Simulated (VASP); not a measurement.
VASP runs on SiMo3 (space group Pm-3n) share one base input (PBE GGA, plane waves, VASP's PBE PAW potentials (set 64)) and change the settings named in each case.

### INCAR
```
SYSTEM = SiMo3
PREC = Accurate; ENCUT = 300; LREAL = .False.
LASPH = .True.
EDIFF = 1E-6; NELM = 100; ALGO = Normal
LMAXMIX = 4
ISMEAR = 0; SIGMA = 0.2
GGA = PE
ISIF = 2
LWAVE = .False.; LCHARG = .False.
```

**KPOINTS**
```
Automatic mesh
0
Gamma
5 5 5
0 0 0
```

### POSCAR
```
SiMo3
1
    4.8706300000     0.0000000000     0.0000000000
    0.0000000000     4.8706300000     0.0000000000
    0.0000000000     0.0000000000     4.8706300000
Si Mo
2 6
Direct
  0.5000000000   0.5000000000   0.5000000000
  0.0000000000   0.0000000000   0.0000000000
  0.0000000000   0.5000000000   0.2500000000
  0.0000000000   0.5000000000   0.7500000000
  0.2500000000   0.0000000000   0.5000000000
  0.7500000000   0.0000000000   0.5000000000
  0.5000000000   0.2500000000   0.0000000000
  0.5000000000   0.7500000000   0.0000000000
```

POTCAR, in this order: Si Mo_sv (PBE.64 set). Program: vasp_std.

```json
[
 {"change": "base run", "E(σ→0) (eV/atom)": "-9.8764", "pressure (GPa)": "5.30", "−TS (eV)": "-0.0608"},
 {"change": "GGA = PS", "E(σ→0) (eV/atom)": "-10.6525", "pressure (GPa)": "-1.79", "−TS (eV)": "-0.0605"},
 {"change": "GGA_COMPAT = .FALSE., LNONCOLLINEAR = .TRUE., LSORBIT = .TRUE., MAGMOM = 0.0 0.0 0.0 0.0 0.0 0.0 0.0 0.0 0.0 0.0 0.0 0.0 0.0 0.0 0.0 0.0 0.0 0.0 0.0 0.0 0.0 0.0 0.0 0.0, program vasp_ncl", "E(σ→0) (eV/atom)": "-9.9522", "pressure (GPa)": "(withheld)", "−TS (eV)": "(withheld)"},
 {"change": "KPOINTS 3×3×3 Γ-centred mesh", "E(σ→0) (eV/atom)": "-9.8830", "pressure (GPa)": "4.92", "−TS (eV)": "-0.1132"}
]
```

### Question
Some entries are withheld; supply them.

### Answer

- GGA_COMPAT = .FALSE., LNONCOLLINEAR = .TRUE., LSORBIT = .TRUE., MAGMOM = 0.0 0.0 0.0 0.0 0.0 0.0 0.0 0.0 0.0 0.0 0.0 0.0 0.0 0.0 0.0 0.0 0.0 0.0 0.0 0.0 0.0 0.0 0.0 0.0, program vasp_ncl, pressure (GPa): 5.36
- GGA_COMPAT = .FALSE., LNONCOLLINEAR = .TRUE., LSORBIT = .TRUE., MAGMOM = 0.0 0.0 0.0 0.0 0.0 0.0 0.0 0.0 0.0 0.0 0.0 0.0 0.0 0.0 0.0 0.0 0.0 0.0 0.0 0.0 0.0 0.0 0.0 0.0, program vasp_ncl, −TS (eV): -0.0612

Energies of different potentials or functionals have different zeros.  At 300 eV the pressure can carry a Pulay error.

Left out are runs that ran out of time, are held back, or changed the cell or the kind of run, fixed moments of cells without a moment, rows past the twelfth, gaps on odd meshes, pressures of charged cells and columns that move by less than the noise.

The structure comes from a computed database's SiMo3 entry; how it stands against other phases isn't given here. The cell was not relaxed at this level, its lattice was scaled by up to 2.5 %.
